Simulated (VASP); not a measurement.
# Pd in VASP: single point with PBEsol

Aim: the single point of Pd with PBEsol.

Everything below comes from runs of VASP 6.6.1. Logs are shortened: lines on timing, memory, paths and dates and some standing lists are left out, and cuts for length are marked.

## 1. The cell of the first run

The cell holds a wire or tube with vacuum around it, 2 atoms: a = 12.000 Å, b = 12.000 Å, c = 3.630 Å, α = 90.00°, β = 90.00°, γ = 90.00°.

## 2. Single point, PBEsol, collinear spin

INCAR

```
PREC = Accurate ; ENCUT = 520
EDIFF = 1E-6 ; ISMEAR = -1
SIGMA = 0.05 ; LREAL = F
LASPH = T ; NELM = 150
ALGO = Normal ; ISIF = 2
LWAVE = F ; LCHARG = F
ISPIN = 2 ; MAGMOM = 0.6 0.6
LORBIT = 11 ; LMAXMIX = 4
GGA = PS ; NBANDS = 21
```

KPOINTS

```
Automatic mesh
0
Gamma
  1 1 6
```

POSCAR

```
Pd
1.0
   12.0000000000      0.0000000000      0.0000000000
    0.0000000000     12.0000000000      0.0000000000
    0.0000000000      0.0000000000      3.6300000000
Pd
2
Direct
    0.3991666667      0.5000000000      0.0000000000
    0.6008333333      0.5000000000      0.5000000000
```

Potentials or basis: VASP PAW PBE potentials, release 64 (Pd).

Run with:

```console
cat potpaw_PBE.64/Pd/POTCAR > POTCAR
mpirun -np 1 vasp_std > vasp.out
```

OUTCAR:

```text
PREC = Accurate
   ENCUT = 520
   EDIFF = 1E-6
   ISMEAR = -1
   LREAL = F
   LASPH = T
   NELM = 150
   ISIF = 2
   ISPIN = 2
   LORBIT = 11
   GGA = PS

 ion  position               nearest neighbor table
   1  0.399  0.500  0.000-   2 3.02   2 3.02
   2  0.601  0.500  0.500-   1 3.02   1 3.02

  LATTYP: Found a simple tetragonal cell.
 ALAT       =    12.0000000000
 C/A-ratio  =     0.3025000000

  Lattice vectors:

 A1 = (  12.0000000000,   0.0000000000,   0.0000000000)
 A2 = (   0.0000000000,  12.0000000000,   0.0000000000)
 A3 = (   0.0000000000,   0.0000000000,   3.6300000000)

Analysis of symmetry for initial positions (statically):
=====================================================================
 Subroutine PRICEL returns:
 Original cell was already a primitive cell.

 Routine SETGRP: Setting up the symmetry group for a
 simple tetragonal supercell.

 Subroutine GETGRP returns: Found  8 space group operations
 (whereof  4 operations were pure point group operations)
 out of a pool of 16 trial point group operations.

The static configuration has the point symmetry C_2v.
 The point group associated with its full space group is D_2h.

Analysis of symmetry for dynamics (positions and initial velocities):
=====================================================================
 Subroutine PRICEL returns:
 Original cell was already a primitive cell.

 Routine SETGRP: Setting up the symmetry group for a
 simple tetragonal supercell.

 Subroutine GETGRP returns: Found  8 space group operations
 (whereof  4 operations were pure point group operations)
 out of a pool of 16 trial point group operations.

The dynamic configuration has the point symmetry C_2v.
 The point group associated with its full space group is D_2h.

Analysis of structural, dynamic, and magnetic symmetry:
=====================================================================
 Subroutine PRICEL returns:
 Original cell was already a primitive cell.

 Routine SETGRP: Setting up the symmetry group for a
 simple tetragonal supercell.

 Subroutine GETGRP returns: Found  8 space group operations
 (whereof  4 operations were pure point group operations)
 out of a pool of 16 trial point group operations.

The overall configuration has the point symmetry C_2v.
 The point group associated with its full space group is D_2h.

 Subroutine INISYM returns: Found  8 space group operations
 (whereof  4 operations are pure point group operations),
 and found     1 'primitive' translations

----------------------------------------------------------------------------------------

                                     Primitive cell

  volume of cell :     522.7200

  direct lattice vectors                    reciprocal lattice vectors
    12.000000000  0.000000000  0.000000000     0.083333333  0.000000000  0.000000000
     0.000000000 12.000000000  0.000000000     0.000000000  0.083333333  0.000000000
     0.000000000  0.000000000  3.630000000     0.000000000  0.000000000  0.275482094

  length of vectors
    12.000000000 12.000000000  3.630000000     0.083333333  0.083333333  0.275482094

  position of ions in fractional coordinates (direct lattice)
     0.399166667  0.500000000  0.000000000
     0.600833333  0.500000000  0.500000000

  ion indices of the primitive-cell ions
   primitive index   ion index
                 1           1
                 2           2

----------------------------------------------------------------------------------------

 KPOINTS: Automatic mesh

Automatic generation of k-mesh.
 Grid dimensions read from file:
 generate k-points for:    1    1    6

 Generating k-lattice:

  Cartesian coordinates                     Fractional coordinates (reciprocal lattice)
     0.083333333  0.000000000  0.000000000     1.000000000  0.000000000  0.000000000
     0.000000000  0.083333333  0.000000000     0.000000000  1.000000000  0.000000000
     0.000000000  0.000000000  0.045913682     0.000000000  0.000000000  0.166666667

  Length of vectors
     0.083333333  0.083333333  0.045913682

  Shift w.r.t. Gamma in fractional coordinates (k-lattice)
     0.000000000  0.000000000  0.000000000

 Subroutine IBZKPT returns following result:
 ===========================================

 Found      4 irreducible k-points:

 Following reciprocal coordinates:
            Coordinates               Weight
  0.000000  0.000000  0.000000      1.000000
  0.000000  0.000000  0.166667      2.000000
  0.000000  0.000000  0.333333      2.000000
  0.000000  0.000000  0.500000      1.000000
   k-points           NKPTS =      4   k-points in BZ     NKDIM =      4   number of bands    NBANDS=     21
   number of dos      NEDOS =    301   number of ions     NIONS =      2
   total plane-waves  NPLWV = 226800
   dimension x,y,z NGX =    90 NGY =   90 NGZ =   28
   dimension x,y,z NGXF=   180 NGYF=  180 NGZF=   56
   ions per type =               2
   NGX,Y,Z   is equivalent  to a cutoff of  12.47, 12.47, 12.82 a.u.
   NGXF,Y,Z  is equivalent  to a cutoff of  24.94, 24.94, 25.65 a.u.
 SYSTEM =  unknown system
   PREC   = accura    normal or accurate (medium, high low for compatibility)
   ISTART =      0    job   : 0-new  1-cont  2-samecut
   ICHARG =      2    charge: 1-file 2-atom 10-const
   ISPIN  =      2    spin polarized calculation?
   LNONCOLLINEAR =      F non collinear calculations
   LSORBIT =      F    spin-orbit coupling
   LASPH  =      T    aspherical Exc in radial PAW
   ENCUT  =  520.0 eV  38.22 Ry    6.18 a.u.  22.31 22.31  6.75*2*pi/ulx,y,z
   NELM   =    150;   NELMIN=  2; NELMDL= -5     # of ELM steps
   EDIFF  = 0.1E-05   stopping-criterion for ELM
   LREAL  =      F    real-space projection
   EDIFFG = 0.1E-04   stopping-criterion for IOM
   NSW    =      0    number of steps for IOM
   IBRION =     -1    ionic relax: 0-MD 1-quasi-New 2-CG
   NFREE  =      0    steps in history (QN), initial steepest desc. (CG)
   ISIF   =      2    stress and relaxation
   ISYM   =      2    0-nonsym 1-usesym 2-fastsym
   POTIM  = 0.5000    time-step for ionic-motion
   TEBEG  =    0.0;   TEEND  =   0.0 temperature during run
   PSTRESS=    0.0 pullay stress
   NELECT =      20.0000    total number of electrons
   NUPDOWN=      -1.0000    fix difference up-down
   EMIN   =  10.00;   EMAX   =-10.00  energy-range for DOS
   EFERMI =   0.00;   METHOD = LEGACY
   ISMEAR =    -1;   SIGMA  =   0.05  broadening in eV -4-tet -1-fermi 0-gaus
   EFERMI_NEDOS =   21; number of points for ismear=-14 and -15
   IALGO  =     38    algorithm
   IMIX   =      4    mixing-type and parameters
     AMIX     =   0.40;   BMIX     =  1.00
     AMIX_MAG =   1.60;   BMIX_MAG =  1.00
  volume/ion in A,a.u.               =     261.36      1763.74
  Fermi-wavevector in a.u.,A,eV,Ry     =   0.551648  1.042463  4.140459  0.304315
  Thomas-Fermi vector in A             =   1.583743
   LORBIT       =     11    0 simple, 1 ext, 2 COOP (PROOUT), +10 PAW based schemes
   GGA     = PS    functional components
   LHFCALC =     F    Hartree Fock is set to
   AEXX    =    0.0000 exact exchange contribution
   IVDW    =     0    specifies the selected vdW correction
   LEPSILON=     F    determine dielectric tensor
   LRPA    =     F    only Hartree local field effects (RPA)
 spin polarized calculation
  energy-cutoff  :      520.00
  volume of cell :      522.72
 maximum number of plane-waves:     14121
 NGX is ok and might be reduce to    90
   NGX = 45   NGY = 45   NGZ = 13

 number of electron      19.9999998 magnetization       0.9801507

 Free energy of the ion-electron system (eV)
  ---------------------------------------------------
  ext. energy  EPLUGINS =         0.00000000
  ---------------------------------------------------
  free energy    TOTEN  =        -5.57904217 eV

  energy without entropy =       -5.50656333  energy(sigma->0) =       -5.54280275

 E-fermi :  -4.1323     XC(G=0):  -1.8294

 val. band max:       -4.1579238718   @ k =   0.0000   0.0000   0.3333
 cond. band min:      -3.9513911622   @ k =   0.0000   0.0000   0.1667
 fundamental gap:      0.2065327096
 Fermi energy:        -4.1322806895

 spin component 1

 k-point     1 :       0.0000    0.0000    0.0000
  band No.  band energies     occupation
      1      -5.8699      1.00000
      2      -5.7886      1.00000
      3      -5.5449      1.00000
      4      -5.1414      1.00000
      5      -4.8406      1.00000
      6      -4.7064      0.99999
[... 13 lines left out ...]
     20       2.3075      0.00000
     21       2.7563      0.00000
[... 49 lines left out ...]
 k-point     4 :       0.0000    0.0000    0.5000
  band No.  band energies     occupation
      1      -5.7452      1.00000
      2      -5.7452      1.00000
      3      -5.1780      1.00000
      4      -5.1780      1.00000
      5      -4.6494      0.99997
      6      -4.6494      0.99997
[... 13 lines left out ...]
     20       3.7690      0.00000
     21       4.0762      0.00000
 Fermi energy:        -4.1322806895

 spin component 2

 k-point     1 :       0.0000    0.0000    0.0000
  band No.  band energies     occupation
      1      -5.7278      1.00000
      2      -5.5742      1.00000
      3      -5.0792      1.00000
      4      -4.8846      1.00000
      5      -4.5732      0.99985
      6      -4.4347      0.99765
[... 13 lines left out ...]
     20       2.3562      0.00000
     21       2.8262      0.00000
[... 49 lines left out ...]
 k-point     4 :       0.0000    0.0000    0.5000
  band No.  band energies     occupation
      1      -5.3742      1.00000
      2      -5.3742      1.00000
      3      -4.9269      1.00000
      4      -4.9269      1.00000
      5      -4.3168      0.97563
      6      -4.3168      0.97563
[... 13 lines left out ...]
     20       3.7922      0.00000
     21       4.1105      0.00000

------------------------ aborting loop because EDIFF is reached ----------------------------------------

  FORCE on cell =-STRESS in cart. coord.  units (eV):
  Direction    XX          YY          ZZ          XY          YZ          ZX
  --------------------------------------------------------------------------------------
  -------------------------------------------------------------------------------------
  Total       -4.3479447     -0.0170852     -5.7730710      0.0000000      0.0000000      0.0000000
  in kB      -13.3267875     -0.0523674    -17.6949102      0.0000000      0.0000000      0.0000000
  external PRESSURE =     -10.3580217 kB  Pullay stress =       0.0000000 kB

 VOLUME and BASIS-vectors are now :
 -----------------------------------------------------------------------------
  energy-cutoff  :      520.00
  volume of cell :      522.72
      direct lattice vectors                 reciprocal lattice vectors
    12.000000000  0.000000000  0.000000000     0.083333333  0.000000000  0.000000000
     0.000000000 12.000000000  0.000000000     0.000000000  0.083333333  0.000000000
     0.000000000  0.000000000  3.630000000     0.000000000  0.000000000  0.275482094

 POSITION                                       TOTAL-FORCE (eV/Angst)
 -----------------------------------------------------------------------------------
      4.79000      6.00000      0.00000         1.788243      0.000000      0.000000
      7.21000      6.00000      1.81500        -1.788243      0.000000      0.000000
 -----------------------------------------------------------------------------------
    total drift:                                0.000000      0.000000      0.000000

  FREE ENERGIE OF THE ION-ELECTRON SYSTEM (eV)
  ---------------------------------------------------
  free  energy   TOTEN  =        -5.5790421667 eV

  energy  without entropy=       -5.5065633326  energy(sigma->0) =       -5.54280275

 total charge

# of ion       s       p       d       tot
------------------------------------------
    1        0.252   0.043   8.663   8.958
    2        0.252   0.043   8.663   8.958
--------------------------------------------------
tot          0.504   0.086  17.326  17.915

 magnetization (x)

# of ion       s       p       d       tot
------------------------------------------
    1        0.002  -0.001   0.472   0.474
    2        0.002  -0.001   0.472   0.474
--------------------------------------------------
tot          0.005  -0.001   0.944   0.948
```

Run time: 2.9 min. Hardware: 1 thread of Intel Xeon Platinum 8259CL at 2.50GHz (Skylake/Cascade Lake), shared host; peak memory 0.67 GiB.

What came out:

```yaml
Free_energy: -5.5790 eV
Largest_force: 1.788 eV/Å
Net_moment: 0.98 μB per cell
Site_moments: Pd +0.47 μB
Valence_electrons_inside_the_program's_atomic_spheres: Pd 8.96
```

Forces on the atoms (eV/Å):
```
Pd   1.788  0.000  0.000
Pd  -1.788  0.000  0.000
```

Caveat: the PAW data sets were made with another functional, which shifts forces and pressure a little.
